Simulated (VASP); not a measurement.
A convergence study with VASP on MnO (space group no. 225 when undisturbed): a few settings are varied, all else stays as given below, so the limit is that of these other settings. One atom is moved off its site, so that forces are finite.

```
MnO
1.0
    4.41780     2.20890     2.20890
    2.20890     4.41780     2.20890
    2.20890     2.20890     4.41780
Mn O
2 2
Direct
  0.00327   0.00327   0.00327
  0.50000   0.50000   0.50000
  0.25000   0.25000   0.25000
  0.75000   0.75000   0.75000
```
Starting moments (μB, in the order of the record's atoms Mn Mn O O): 5.0 -5.0 0.0 0.0.

Level of theory: PBE GGA + U (Dudarev), VASP's PBE PAW potentials (set 64) (plane waves; VASP 6.6.1). The last row used: Mn 3.90 eV.

Every mesh is shifted from the Γ-centred one by half a step along each reciprocal axis, so none contains Γ. Gaps are read on the run's mesh, which can miss a band edge.

```
setting        E (eV/atom)  pressure (GPa)  largest force (eV/Å)  gap on the mesh (eV)  irreducible k-points
-------------  -----------  --------------  --------------------  --------------------  --------------------
2×2×2 mesh         -7.6120            3.38                 0.495                 3.015                     2
3×3×3 mesh         -7.7463            2.75                 0.578                 2.315                     6
4×4×4 mesh         -7.7596            2.88                 0.577                 2.193                    10
5×5×5 mesh         -7.7621            2.88                 0.577                 2.026                    19
6×6×6 mesh         -7.7624            2.85                 0.577                 2.003                    28
7×7×7 mesh         -7.7627            2.86                 0.577                 1.935                    44
8×8×8 mesh         -7.7626            2.84                 0.577                 1.932                    60
9×9×9 mesh         -7.7625            2.84                 0.577                 1.897                    85
10×10×10 mesh      -7.7625            2.84                 0.577            (withheld)                   110
11×11×11 mesh      -7.7625            2.83                 0.577            (withheld)                   146
12×12×12 mesh      -7.7626            2.83                 0.577                 1.880                   182
13×13×13 mesh      -7.7626            2.84                 0.577                 1.867                   231
14×14×14 mesh      -7.7626            2.84                 0.577                 1.868                   280
```

Some entries are withheld; supply them.

- 10×10×10 mesh, gap on the mesh (eV): 1.898
- 11×11×11 mesh, gap on the mesh (eV): 1.878

Left out are rungs that failed or repeat a setting and relaxations that didn't move; long series are thinned to 24 rows.

The structure is a typed MnO crystal (space group no. 225). The cell was not relaxed at this level, it is distorted from the ideal structure. The spin order is the one that the start imposed; others were not tried in this run.
